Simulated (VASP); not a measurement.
Method: LDA (Ceperley-Alder, Perdew-Zunger), VASP's LDA PAW potentials (set 64) (plane waves; VASP).

Input for VASP

### INCAR
```
! general
SYSTEM  =CsPbBr3
PREC    =Accurate
ENCUT   =400   ! plane-wave cut-off (eV)
LREAL   =.FALSE.   ! projection in real space or not
LASPH   =.TRUE.

! electronic loop
EDIFF   =1E-8
NELM    =100   ! most electronic steps
ALGO    =Normal
LMAXMIX =4

! smearing
ISMEAR  =0   ! Gaussian
SIGMA   =0.01   ! width (eV)

! ions
IBRION  =8
NSW     =1

! output
LWAVE   =.FALSE.
LCHARG  =.FALSE.

! other
LEPSILON=.TRUE.
```

File POSCAR:
```
CsPbBr3
1
    5.7790495137    -0.0000000000     0.0000000000
   -0.0000000000     5.7790495137     0.0000000000
    0.0000000000     0.0000000000     5.7790495137
Cs Pb Br
1 1 3
Direct
  0.0000000000   0.0000000000   0.0000000000
  0.5000000000   0.5000000000   0.5000000000
  0.5000000000   0.0000000000   0.5000000000
  0.0000000000   0.5000000000   0.5000000000
  0.5000000000   0.5000000000   0.0000000000
```

**KPOINTS**
```
Automatic mesh
0
Gamma
4 4 4
0 0 0
```

POTCAR, in this order: Cs_sv Pb_d Br (LDA.64 set). Program: vasp_std.

The resulting files:

### OSZICAR
```
...
RMM:   4    -0.183704151351E+00   -0.40699E-04   -0.40362E-05  1572   0.256E-02    0.304E-03
RMM:   5    -0.183733464591E+00   -0.29313E-04   -0.69118E-06  1595   0.123E-02    0.109E-03
RMM:   6    -0.183737607330E+00   -0.41427E-05   -0.12004E-06  1596   0.451E-03    0.447E-04
RMM:   7    -0.183736845358E+00    0.76197E-06   -0.33619E-07  1604   0.185E-03    0.137E-04
RMM:   8    -0.183735907977E+00    0.93738E-06   -0.23161E-07  1614   0.894E-04    0.541E-05
RMM:   9    -0.183735253966E+00    0.65401E-06   -0.21531E-07  1622   0.502E-04    0.188E-05
RMM:  10    -0.183735476674E+00   -0.22271E-06   -0.21411E-07  1636   0.379E-04    0.715E-06
RMM:  11    -0.183735426121E+00    0.50553E-07   -0.21392E-07  1721   0.327E-04    0.270E-06
RMM:  12    -0.183735428602E+00   -0.24812E-08   -0.21538E-07  1649   0.303E-04    0.149E-06
RMM:  13    -0.183735428160E+00    0.44250E-09   -0.21612E-07  1485   0.296E-04    0.400E-07
RMM:  14    -0.183735432225E+00   -0.40648E-08   -0.22183E-07  1416   0.292E-04    0.212E-07
RMM:  15    -0.183735431422E+00    0.80288E-09   -0.27313E-07  1356   0.291E-04    0.177E-07
RMM:  16    -0.183735431090E+00    0.33147E-09   -0.42157E-07  1360   0.290E-04    0.825E-08
 Linear response progress:
  Degree of freedom:   2/  4
       N       E                     dE             d eps       ncg     rms          rms(c)
RMM:   1    -0.342468038696E+00   -0.34247E+00   -0.19978E-01  1445   0.394E+00
RMM:   2    -0.343796122327E+00   -0.13281E-02   -0.10304E-02  1413   0.689E-01    0.874E-02
RMM:   3    -0.343556059079E+00    0.24006E-03   -0.73293E-04  1491   0.171E-01    0.558E-02
RMM:   4    -0.343228733115E+00    0.32733E-03   -0.96552E-05  1483   0.587E-02    0.909E-03
RMM:   5    -0.343219444113E+00    0.92890E-05   -0.10943E-05  1533   0.193E-02    0.253E-03
RMM:   6    -0.343247574399E+00   -0.28130E-04   -0.24890E-06  1558   0.818E-03    0.588E-04
RMM:   7    -0.343245147421E+00    0.24270E-05   -0.47201E-07  1540   0.324E-03    0.397E-04
RMM:   8    -0.343251199140E+00   -0.60517E-05   -0.21003E-07  1586   0.154E-03    0.127E-04
RMM:   9    -0.343250453006E+00    0.74613E-06   -0.16363E-07  1592   0.804E-04    0.290E-05
RMM:  10    -0.343250813141E+00   -0.36013E-06   -0.15917E-07  1645   0.545E-04    0.138E-05
RMM:  11    -0.343250797881E+00    0.15261E-07   -0.11171E-07  1647   0.423E-04    0.494E-06
RMM:  12    -0.343250777727E+00    0.20154E-07   -0.11548E-07  1640   0.368E-04    0.290E-06
RMM:  13    -0.343250773124E+00    0.46028E-08   -0.10952E-07  1689   0.342E-04    0.138E-06
RMM:  14    -0.343250774912E+00   -0.17880E-08   -0.11368E-07  1612   0.330E-04    0.197E-06
RMM:  15    -0.343250782810E+00   -0.78977E-08   -0.10991E-07  1650   0.325E-04    0.162E-06
RMM:  16    -0.343250792930E+00   -0.10120E-07   -0.10527E-07  1677   0.323E-04    0.160E-06
RMM:  17    -0.343250789308E+00    0.36220E-08   -0.11839E-07  1623   0.321E-04    0.987E-07
RMM:  18    -0.343250790905E+00   -0.15968E-08   -0.11249E-07  1613   0.321E-04    0.105E-06
RMM:  19    -0.343250792216E+00   -0.13117E-08   -0.12066E-07  1622   0.320E-04    0.161E-06
RMM:  20    -0.343250792258E+00   -0.41897E-10   -0.11084E-07  1628   0.320E-04    0.162E-06
RMM:  21    -0.343250792695E+00   -0.43648E-09   -0.11721E-07  1631   0.320E-04    0.954E-07
RMM:  22    -0.343250792754E+00   -0.59683E-10   -0.11048E-07  1644   0.320E-04    0.116E-06
RMM:  23    -0.343250793367E+00   -0.61289E-09   -0.11869E-07  1645   0.320E-04    0.974E-07
RMM:  24    -0.343250793523E+00   -0.15594E-09   -0.11317E-07  1647   0.320E-04    0.124E-06
RMM:  25    -0.343250793688E+00   -0.16480E-09   -0.11598E-07  1671   0.320E-04    0.131E-06
RMM:  26    -0.343250793459E+00    0.22950E-09   -0.10851E-07  1660   0.320E-04    0.134E-06
RMM:  27    -0.343250793604E+00   -0.14574E-09   -0.11452E-07  1659   0.320E-04    0.107E-06
RMM:  28    -0.343250793464E+00    0.14000E-09   -0.10876E-07  1685   0.320E-04    0.112E-06
RMM:  29    -0.343250793817E+00   -0.35303E-09   -0.11026E-07  1686   0.320E-04    0.139E-06
RMM:  30    -0.343250793359E+00    0.45830E-09   -0.10708E-07  1678   0.320E-04    0.138E-06
RMM:  31    -0.343250793797E+00   -0.43837E-09   -0.11238E-07  1689   0.320E-04    0.150E-06
RMM:  32    -0.343250793544E+00    0.25360E-09   -0.10712E-07  1684   0.320E-04    0.148E-06
 Linear response progress:
  Degree of freedom:   3/  4
       N       E                     dE             d eps       ncg     rms          rms(c)
RMM:   1    -0.149070822076E+00   -0.14907E+00    0.68866E-02  2559   0.129E+00
RMM:   2    -0.148235293614E+00    0.83553E-03   -0.59372E-03  2283   0.329E-01    0.355E-02
RMM:   3    -0.148480627925E+00   -0.24533E-03   -0.67187E-04  2304   0.122E-01    0.182E-02
RMM:   4    -0.148738791528E+00   -0.25816E-03   -0.96376E-05  2235   0.425E-02    0.784E-03
RMM:   5    -0.148777754493E+00   -0.38963E-04   -0.11321E-05  2476   0.166E-02    0.511E-03
RMM:   6    -0.148746546418E+00    0.31208E-04   -0.24432E-06  2333   0.681E-03    0.798E-04
RMM:   7    -0.148759404112E+00   -0.12858E-04   -0.60372E-07  2263   0.263E-03    0.394E-04
RMM:   8    -0.148762369381E+00   -0.29653E-05   -0.35662E-07  2391   0.132E-03    0.143E-04
RMM:   9    -0.148761721776E+00    0.64761E-06   -0.29138E-07  2540   0.676E-04    0.477E-05
RMM:  10    -0.148761820024E+00   -0.98249E-07   -0.28343E-07  2559   0.444E-04    0.136E-05
RMM:  11    -0.148761871714E+00   -0.51689E-07   -0.25228E-07  2622   0.351E-04    0.534E-06
RMM:  12    -0.148761875941E+00   -0.42279E-08   -0.43241E-07  2676   0.324E-04    0.300E-06
RMM:  13    -0.148761861740E+00    0.14202E-07   -0.40695E-07  2565   0.314E-04    0.113E-06
RMM:  14    -0.148761858449E+00    0.32912E-08   -0.29167E-07  2450   0.309E-04    0.983E-07
RMM:  15    -0.148761858285E+00    0.16390E-09   -0.44153E-07  2286   0.307E-04    0.113E-06
RMM:  16    -0.148761858133E+00    0.15165E-09   -0.51310E-07  2260   0.306E-04    0.968E-07
 Linear response progress:
  Degree of freedom:   4/  4
       N       E                     dE             d eps       ncg     rms          rms(c)
RMM:   1    -0.148633539453E+00   -0.14863E+00    0.10410E-01  1783   0.141E+00
RMM:   2    -0.148371313155E+00    0.26223E-03   -0.30680E-03  1472   0.361E-01    0.116E-01
RMM:   3    -0.148851140595E+00   -0.47983E-03   -0.69127E-04  1528   0.129E-01    0.534E-02
RMM:   4    -0.149259236531E+00   -0.40810E-03   -0.13555E-04  1469   0.569E-02    0.865E-03
RMM:   5    -0.149298420172E+00   -0.39184E-04   -0.14964E-05  1629   0.208E-02    0.492E-03
RMM:   6    -0.149279362791E+00    0.19057E-04   -0.43781E-06  1512   0.911E-03    0.127E-03
RMM:   7    -0.149293072700E+00   -0.13710E-04   -0.75396E-07  1503   0.339E-03    0.705E-04
RMM:   8    -0.149299488306E+00   -0.64156E-05   -0.40188E-07  1517   0.178E-03    0.324E-04
RMM:   9    -0.149299101674E+00    0.38663E-06   -0.26702E-07  1677   0.874E-04    0.178E-04
RMM:  10    -0.149298915774E+00    0.18590E-06   -0.20520E-07  1619   0.522E-04    0.251E-05
RMM:  11    -0.149298640538E+00    0.27524E-06   -0.66628E-08  1713   0.424E-04    0.152E-05
RMM:  12    -0.149298682766E+00   -0.42228E-07   -0.30767E-07  1759   0.374E-04    0.700E-06
RMM:  13    -0.149298704565E+00   -0.21799E-07   -0.49491E-07  1768   0.354E-04    0.187E-06
RMM:  14    -0.149298703081E+00    0.14841E-08   -0.65996E-07  1624   0.347E-04    0.104E-06
RMM:  15    -0.149298699701E+00    0.33800E-08   -0.97878E-07  1643   0.345E-04    0.301E-07
RMM:  16    -0.149298695282E+00    0.44185E-08   -0.10614E-06  1497   0.344E-04    0.235E-07
RMM:  17    -0.149298698055E+00   -0.27723E-08   -0.10328E-06  1444   0.344E-04    0.131E-07
RMM:  18    -0.149298697190E+00    0.86496E-09   -0.10779E-06  1437   0.344E-04    0.225E-07
RMM:  19    -0.149298698159E+00   -0.96899E-09   -0.10797E-06  1435   0.344E-04    0.714E-08
 Linear response finished
```

**OUTCAR**
```
------------------------ aborting loop because EDIFF is reached ----------------------------------------

 HEAD OF MICROSCOPIC STATIC DIELECTRIC TENSOR (INDEPENDENT PARTICLE, excluding Hartree and local field effects)
 ------------------------------------------------------
           8.474824     0.000000    -0.000000
           0.000000     8.474824    -0.000000
           0.000000     0.000000     8.474824
 ------------------------------------------------------

 MACROSCOPIC STATIC DIELECTRIC TENSOR (including local field effects in DFT)
 ------------------------------------------------------
           7.938363    -0.000000    -0.000000
          -0.000000     7.938363     0.000000
          -0.000000    -0.000000     7.938363
 ------------------------------------------------------

 PIEZOELECTRIC TENSOR (including local field effects)  for field in x, y, z        (e  Angst)
          XX          YY          ZZ          XY          YZ          ZX
  --------------------------------------------------------------------------------
  x     0.00000     0.00000     0.00000     0.00000     0.00000     0.00000
  y     0.00000     0.00000     0.00000     0.00000     0.00000     0.00000
  z     0.00000     0.00000     0.00000     0.00000     0.00000     0.00000

 PIEZOELECTRIC TENSOR (including local field effects)  for field in x, y, z        (C/m^2)
          XX          YY          ZZ          XY          YZ          ZX
  --------------------------------------------------------------------------------
  x     0.00000     0.00000     0.00000     0.00000     0.00000     0.00000
  y     0.00000     0.00000     0.00000     0.00000     0.00000     0.00000
  z     0.00000     0.00000     0.00000     0.00000     0.00000     0.00000

 BORN EFFECTIVE CHARGES (including local field effects) (in |e|, cummulative output)
 ---------------------------------------------------------------------------------
 ion    1
    1     1.57060     0.00000    -0.00000
    2     0.00000     1.57060     0.00000
    3    -0.00000    -0.00000     1.57060
 ion    2
    1     4.51357     0.00000    -0.00000
    2     0.00000     4.51357     0.00000
    3    -0.00000    -0.00000     4.51357
 ion    3
    1    -0.10865     0.00000     0.00000
    2     0.00000    -5.86687     0.00000
    3     0.00000    -0.00000    -0.10865
 ion    4
    1    -5.86687    -0.00000     0.00000
    2     0.00000    -0.10865     0.00000
    3    -0.00000    -0.00000    -0.10865
 ion    5
    1    -0.10865    -0.00000     0.00000
    2    -0.00000    -0.10865    -0.00000
    3    -0.00000    -0.00000    -5.86687

   1 f  =    3.409857 THz    21.424764 2PiTHz  113.740589 cm-1    14.102029 meV
             X         Y         Z           dx          dy          dz
      0.000000  0.000000  0.000000    -0.000000    0.000000   -0.010793
      2.889525  2.889525  2.889525    -0.000000    0.000000   -0.488088
      2.889525  0.000000  2.889525    -0.000000   -0.000000   -0.034229
      0.000000  2.889525  2.889525     0.000000    0.000000   -0.034229
      2.889525  2.889525  0.000000    -0.000000    0.000000    0.871384

   2 f  =    3.409857 THz    21.424764 2PiTHz  113.740589 cm-1    14.102029 meV
             X         Y         Z           dx          dy          dz
      0.000000  0.000000  0.000000     0.000010   -0.010793   -0.000000
      2.889525  2.889525  2.889525     0.000436   -0.488087    0.000000
      2.889525  0.000000  2.889525     0.000031    0.871384    0.000000
      0.000000  2.889525  2.889525    -0.000778   -0.034229   -0.000000
      2.889525  2.889525  0.000000     0.000031   -0.034229    0.000000

   3 f  =    3.409857 THz    21.424764 2PiTHz  113.740589 cm-1    14.102029 meV
             X         Y         Z           dx          dy          dz
      0.000000  0.000000  0.000000     0.010793    0.000010    0.000000
      2.889525  2.889525  2.889525     0.488087    0.000436    0.000000
      2.889525  0.000000  2.889525     0.034229   -0.000778    0.000000
      0.000000  2.889525  2.889525    -0.871384    0.000031   -0.000000
      2.889525  2.889525  0.000000     0.034229    0.000031    0.000000

   4 f  =    0.692461 THz     4.350860 2PiTHz   23.098006 cm-1     2.863786 meV
             X         Y         Z           dx          dy          dz
      0.000000  0.000000  0.000000     0.015927   -0.649308   -0.029314
      2.889525  2.889525  2.889525    -0.014664    0.597829    0.026990
      2.889525  0.000000  2.889525     0.006107    0.307260   -0.011239
      0.000000  2.889525  2.889525    -0.007537   -0.248955   -0.011239
      2.889525  2.889525  0.000000     0.006107   -0.248955    0.013872

   5 f  =    0.692461 THz     4.350860 2PiTHz   23.098006 cm-1     2.863786 meV
             X         Y         Z           dx          dy          dz
      0.000000  0.000000  0.000000     0.649969    0.015871    0.001610
      2.889525  2.889525  2.889525    -0.598438   -0.014612   -0.001483
      2.889525  0.000000  2.889525     0.249209   -0.007510    0.000617
      0.000000  2.889525  2.889525    -0.307573    0.006085    0.000617
      2.889525  2.889525  0.000000     0.249209    0.006085   -0.000762

   6 f  =    0.692461 THz     4.350860 2PiTHz   23.098006 cm-1     2.863786 meV
             X         Y         Z           dx          dy          dz
      0.000000  0.000000  0.000000    -0.000893   -0.029344    0.649501
      2.889525  2.889525  2.889525     0.000822    0.027018   -0.598007
      2.889525  0.000000  2.889525    -0.000342    0.013886    0.249030
      0.000000  2.889525  2.889525     0.000422   -0.011251    0.249030
      2.889525  2.889525  0.000000    -0.000342   -0.011251   -0.307352

   7 f/i=    0.009198 THz     0.057792 2PiTHz    0.306807 cm-1     0.038039 meV
             X         Y         Z           dx          dy          dz
      0.000000  0.000000  0.000000    -0.000425    0.009732    0.452294
      2.889525  2.889525  2.889525    -0.000572    0.013123    0.609893
      2.889525  0.000000  2.889525    -0.000352    0.008105    0.374909
      0.000000  2.889525  2.889525    -0.000354    0.008067    0.374909
      2.889525  2.889525  0.000000    -0.000352    0.008067    0.376675

   8 f/i=    0.009198 THz     0.057792 2PiTHz    0.306807 cm-1     0.038039 meV
...
```
(Selected blocks of OUTCAR.)

The dielectric response may not be converged in the k-mesh; for small gaps it tends to come out too large.

The compound is CsPbBr3 in the cubic perovskite structure, the ideal cubic form; the compound distorts at low or room temperature. It was relaxed first.
